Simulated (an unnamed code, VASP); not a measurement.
# Sb2O3 (relaxed from antimony oxide glass) in two plane-wave programs

Wanted: the spread between two codes on one cell, functional and k mesh. The structure shown is the end of the unnamed-code relaxation below.

Main program and level: unnamed code; plane waves, with VASP 6.6.1 beside it; PBE with D3(BJ).

## (1) Starting point

The cell holds 100 atoms: 40 Sb and 60 O. Cell: a = 12.560 Å, b = 12.228 Å, c = 12.774 Å, α = 90.0°, β = 90.0°, γ = 90.0°. As first built, before any earlier steps moved the atoms or strained the cell (in the runner's words): 100 atoms (40 Sb, 60 O) placed at random at 5.05 g/cm^3 and pushed apart to contact distance.

## (2) the unnamed code: relaxation, PBE with D3(BJ)

The unnamed code runs on its default PAW (the set named soft_2) files.

This run makes the geometry at which the two programs are then compared.

input.yaml

```yaml
crystal:
  lattice:
    - [12.8789, 0.0, 0.0]
    - [0.0, 12.92177, 0.0]
    - [0.0, 0.0, 13.54386]
  atoms:
    - { symbol: Sb, position: [0.41721, 0.9979, 0.17424] }
    - { symbol: Sb, position: [0.86962, 0.40061, 0.29942] }
    # ... one line an atom, as in the record's system
kpoints:
  mp_grid: { grid: [1, 1, 1] }
hamiltonian:
  xc: pbe
  dispersion: d3bj
scf:
  occupations: { method: fermi_dirac, width: 0.05 }
output:
  forces: true
  stress: true
relax:
  f_tol: 0.04
  max_steps: 60
  cell: { stress_tol: 0.1, fix: [alpha, beta, gamma] }
```

On the command line:

```
> dft run input.yaml --threads 32 --pin off --max-ram 92160MiB --backend cuda --events-out ev --progress --plain --runs-dir out --max-vram 78GiB
```

Numbers of over 12 decimals in the logs are rounded to 6 here.

Log:

```text
Engine: dft, aarch64-unknown-linux-gnu
Pseudopotentials: kind: paw
Pseudopotential: Sb, paw, valence charge 15, recommended cutoff 420 eV (normal), Sb.paw
Pseudopotential: O, paw, valence charge 6, recommended cutoff 420 eV (normal), O.paw
[...]
Crystal: 100 atoms, lattice volume = 2253.945 Å³
Basis set: ecut = 420 eV, 44057 PW (Γ), exchange–correlation on 180×180×192 points (8 copies of the dense FFT grid, shifted against one another)
Bands: 580, of which v1, the nominal top of the filled ones, is band 480 counted from 1 (479 counted from 0)
k-points: 1
[...]
relax step   1: F+E_penalty+E_count = -293416.83445280 eV  Δ(F+E_penalty+E_count) = +0.000e0 eV  max|allowed force component| = 6.044e-2 eV/Å  Δτ_max = 0.0000 Å  P = -1.279 GPa  Ω = 2253.945 Å³
[... from here on, the SCF cycles and remarks between the steps are left out ...]
relax step   2: F+E_penalty+E_count = -293417.97638749 eV  Δ(F+E_penalty+E_count) = -1.142e0 eV  max|allowed force component| = 5.857e-1 eV/Å  Δτ_max = 0.1849 Å  P = +1.069 GPa  Ω = 2031.629 Å³
relax step   4: F+E_penalty+E_count = -293418.41692676 eV  Δ(F+E_penalty+E_count) = -2.785e-1 eV  max|allowed force component| = 1.827e-1 eV/Å  Δτ_max = 0.2000 Å  P = -0.207 GPa  Ω = 2029.443 Å³
relax step   7: F+E_penalty+E_count = -293418.53613222 eV  Δ(F+E_penalty+E_count) = +3.749e-2 eV  max|allowed force component| = 2.351e-1 eV/Å  Δτ_max = 0.2000 Å  P = -0.005 GPa  Ω = 1992.314 Å³
relax step  10: F+E_penalty+E_count = -293418.62167942 eV  Δ(F+E_penalty+E_count) = +4.252e-3 eV  max|allowed force component| = 1.573e-1 eV/Å  Δτ_max = 0.1500 Å  P = -0.014 GPa  Ω = 1993.581 Å³
relax step  13: F+E_penalty+E_count = -293418.31007935 eV  Δ(F+E_penalty+E_count) = +3.309e-1 eV  max|allowed force component| = 2.998e-2 eV/Å  Δτ_max = 0.0000 Å  P = -0.301 GPa  Ω = 1994.412 Å³
relax step  14: F+E_penalty+E_count = -293418.39149248 eV  Δ(F+E_penalty+E_count) = -8.141e-2 eV  max|allowed force component| = 6.678e-2 eV/Å  Δτ_max = 0.0995 Å  P = -0.039 GPa  Ω = 1971.345 Å³
relax step  15: F+E_penalty+E_count = -293418.42032893 eV  Δ(F+E_penalty+E_count) = -2.884e-2 eV  max|allowed force component| = 3.591e-2 eV/Å  Δτ_max = 0.0167 Å  P = +0.064 GPa  Ω = 1961.870 Å³
relax step  16: F+E_penalty+E_count = -293418.34970047 eV  Δ(F+E_penalty+E_count) = +7.063e-2 eV  max|allowed force component| = 3.548e-2 eV/Å  Δτ_max = 0.0000 Å  P = +0.025 GPa  Ω = 1961.870 Å³
basis re-selected at this cell: Δ(F+E_penalty+E_count) = +7.063e-2 eV, ΔP = -0.039 GPa vs the last step (what re-selecting the basis moved, of the pressure what is left beyond the Pulay correction that the steps carried, after the strain that the cell walked since its last selection, with what the two solves' SCF thresholds leave and, on support functions, any second-order correction that the steps lacked; it is no m [...]
SCF converged after 6 iterations
Free energy (F): -293418.349700 eV
Internal energy: -293418.349700 eV  (E = F + TS)
E sigma→0 (E₀):  -293418.349700 eV
Fermi energy:    7.087951 eV
--- Forces (eV/Å), atoms counted from 1 ---
  max |Σ_I F_I| component: 1.01e-5 eV/Å
--- Stress (GPa, compression-positive) ---
        0.049737       0.207366      -0.402585
        0.207366       0.019095      -0.850267
       -0.402585      -0.850267       0.006406
  P = ⅓ Tr σ = 0.0251 GPa (0.251 kbar)
--- Band table (eV) ---
--- Relaxed structure (14 steps of the walk, 12 accepted, 2 SCFs on fresh bases) ---
  F+E_penalty+E_count = -293418.34970047 eV   max|allowed force component| = 3.548e-2 eV/Å   (the final SCF, on the basis selected at the relaxed cell)
  cell:  # Å, volume = 1961.8699 Å³
    - [12.559758, 0, 0]
    - [0, 12.228274, 0]
    - [0, 0, 12.773908]
  atoms:
    [... one line an atom ...]
```

Run time: 13 s. Hardware: 1 × NVIDIA GB200 (shared by up to 2 runs) with 32 threads of Arm Neoverse V2, shared host; peak memory 1.3 GiB.

## (3) VASP: single point, PBE with D3(BJ)

The same cell, functional, mesh and smearing now go to VASP, with its own data sets.

Lines of VASP's logs that name or quote its potential files are left out.

INCAR

```
SYSTEM = Sb2O3
PREC = Accurate
ENCUT = 520
EDIFF = 1E-06
NELM = 120
ISMEAR = -1
SIGMA = 0.05
LREAL = Auto
ALGO = Normal
GGA = PE
IVDW = 12
NBANDS = 352
LORBIT = 11
LWAVE = .FALSE.
LCHARG = .FALSE.
ISIF = 2
LASPH = .TRUE.
GGA_COMPAT = .FALSE.
EFERMI = MIDGAP
NCORE = 2
```

POSCAR

```
Sb2O3
1.0
   12.5597580000      0.0000000000      0.0000000000
    0.0000000000     12.2282740000      0.0000000000
    0.0000000000      0.0000000000     12.7739080000
Sb O
40 60
Direct
    0.4397000000      0.0016600000      0.1722100000
    0.8722000000      0.3966800000      0.3176000000
    0.5673100000      0.4115300000      0.4905900000
    0.1262600000      0.9769000000      0.3332300000
    0.4077100000      0.8253500000      0.3862600000
    0.3316000000      0.2052000000      0.3686100000
    0.4026700000      0.2735100000      0.6947200000
    0.9977000000      0.3516400000      0.9537400000
    0.8563400000      0.6999600000      0.6104700000
    0.2975100000      0.2897900000      0.0070900000
    0.5726600000      0.1156200000      0.4517000000
    0.7327300000      0.6023400000      0.0209600000
    0.1298200000      0.7456800000      0.4610200000
    0.1194600000      0.4913000000      0.6260000000
    0.4738600000      0.0835400000      0.8955800000
    0.6583000000      0.3416900000      0.8432100000
    0.1475100000      0.8248300000      0.7380300000
    0.7969300000      0.1208900000      0.9764900000
    0.3561700000      0.8193200000      0.9071400000
    0.8551600000      0.8981800000      0.4234800000
    0.3018400000      0.0105400000      0.5977400000
    0.6465100000      0.8728200000      0.0075600000
    0.2143300000      0.5473400000      0.8817400000
    0.7891300000      0.1140900000      0.6098200000
    0.8935900000      0.3648400000      0.7216200000
    0.9404200000      0.8556300000      0.1074500000
    0.5834500000      0.8487500000      0.5849700000
    0.1960000000      0.7989200000      0.1314100000
    0.2002400000      0.0182400000      0.9780600000
    0.1863400000      0.4787600000      0.2911400000
[... 64 atom lines left out ...]
    0.4581200000      0.1022300000      0.0527900000
    0.7000600000      0.7363300000      0.9375300000
    0.4682200000      0.6854500000      0.2649200000
    0.9608300000      0.8321800000      0.9541900000
    0.9452900000      0.7897700000      0.5118300000
    0.5236200000      0.8951100000      0.9157400000
```

KPOINTS

```
Automatic mesh
0
Gamma
1 1 1
0 0 0
```

The projector-augmented-wave data sets are Sb and O (PBE family, release 64).

On the command line:

```
> mpirun -np 8 vasp_gam
```

Log:

```text
[banner, memory and clock lines left out]
running    8 mpi-ranks, on    1 nodes
[...]
LDA part: xc-table for (Slater+PW92), standard interpolation
 POSCAR, INCAR and KPOINTS ok, starting setup
[...]
entering main loop
       N       E                     dE             d eps       ncg     rms          rms(c)
DAV:   1     0.663746566637E+04    0.66375E+04   -0.27204E+05   712   0.148E+03
DAV:   2     0.215533918507E+03   -0.64219E+04   -0.61356E+04   944   0.322E+02
DAV:   3    -0.674973546176E+03   -0.89051E+03   -0.88000E+03   776   0.147E+02
DAV:   4    -0.706388885354E+03   -0.31415E+02   -0.31173E+02   880   0.280E+01
[...]
DAV:  17    -0.588387744947E+03    0.46661E-05   -0.67581E-05   864   0.184E-02    0.117E-02
DAV:  18    -0.588387745184E+03   -0.23710E-06   -0.17763E-05   784   0.850E-03    0.642E-03
DAV:  19    -0.588387745114E+03    0.69835E-07   -0.37210E-06   640   0.449E-03
   1 F= -.60858155E+03 E0= -.60858155E+03  d E =-.795502E-10
```

OUTCAR, selected parts (step 3):

```text
 Edisp (eV)  -20.19380

  Total      -1.27931    -1.12890    -0.91946     2.71293   -10.63469    -4.87329
  in kB      -1.04476    -0.92192    -0.75088     2.21554    -8.68491    -3.97981
  external pressure =       -0.91 kB  Pullay stress =        0.00 kB

 POSITION                                       TOTAL-FORCE (eV/Angst)
 -----------------------------------------------------------------------------------
      5.52253      0.02030      2.19979         0.052521     -0.021481      0.070839
     10.95462      4.85071      4.05699         0.021539     -0.010654      0.083791
      7.12528      5.03230      6.26675         0.069653      0.008378     -0.012773
      1.58580     11.94580      4.25665         0.018360      0.050597     -0.017438
      5.12074     10.09261      4.93405        -0.009957      0.041125     -0.072947
      4.16482      2.50924      4.70859         0.070050      0.050020      0.004991
      5.05744      3.34456      8.87429        -0.065191      0.030590      0.014649
     12.53087      4.29995     12.18299         0.000342     -0.057169     -0.012418
     10.75542      8.55930      7.79809         0.025665     -0.088808     -0.028719
[...]
2.92517      6.30857      6.64729        -0.007565     -0.033029     -0.033078
      1.87241      4.74799      2.04766         0.003338      0.045013     -0.007532
      8.81607      2.37400      6.41838         0.034337      0.012362     -0.015657
      1.08504      8.46686     10.39579         0.057495     -0.015794     -0.015565
[...]
-----------------------------------------------------------------------------------
    total drift:                               -0.017848      0.034089      0.025996

  FREE ENERGIE OF THE ION-ELECTRON SYSTEM (eV)
  ---------------------------------------------------
  free  energy   TOTEN  =      -608.5815456669 eV

  energy  without entropy=     -608.5815456668  energy(sigma->0) =     -608.58154567

[... 3 further parts left out ...]
[key lines of the parts left out:]
E-fermi :   4.6455
```

The run ends at a pressure of -0.09 GPa, with forces up to 0.12 eV/Å.

## (4) Comparison

Known differences besides the potentials themselves: the data sets hold 960 valence electrons in the unnamed code (on its default PAW (the set named soft_2) files) and 560 in VASP; the cutoff is 420 eV in the unnamed code and 520 eV in VASP (PREC = Accurate, projectors in real space). Total energies have different zeros and are not compared.

Both answers:

```csv
quantity,unnamed code,VASP,difference
gap on the k mesh (eV),2.526,2.503,+0.022
```

A gap on the mesh is an upper bound, since the band edges may lie between its points.

## (5) Summary of results

| Quantity | Value |
| --- | --- |
| difference in gap on the k mesh (single point, PBE with D3(BJ)) | 0.022 eV |

**Reading.** The difference in gap on the k mesh is 0.022 eV (single point, PBE with D3(BJ)), within the 0.08 eV picked in this series as the mark of a large difference. The data sets hold unlike numbers of valence electrons (960 in the unnamed code and 560 in VASP), so part of the differences may come from the potentials. Such differences can come from data sets, numerical settings and the points named under the comparisons, not from the functional's error against experiment.

[Lines on the potential files, build, host, timing and source positions are cut from VASP's logs without a mark.]

[Logs are printed without paths, hosts, clocks, repeated set-up lines and the standing remarks that a program may print on its own settings, such as how far it seeks lower states.]

[Hosts, paths, dates, database ids (printed as entryN), source tags and the programs' standing remarks are cut or masked in the printed files.]

[VASP runs that did not converge can be left out without a line of their own.]
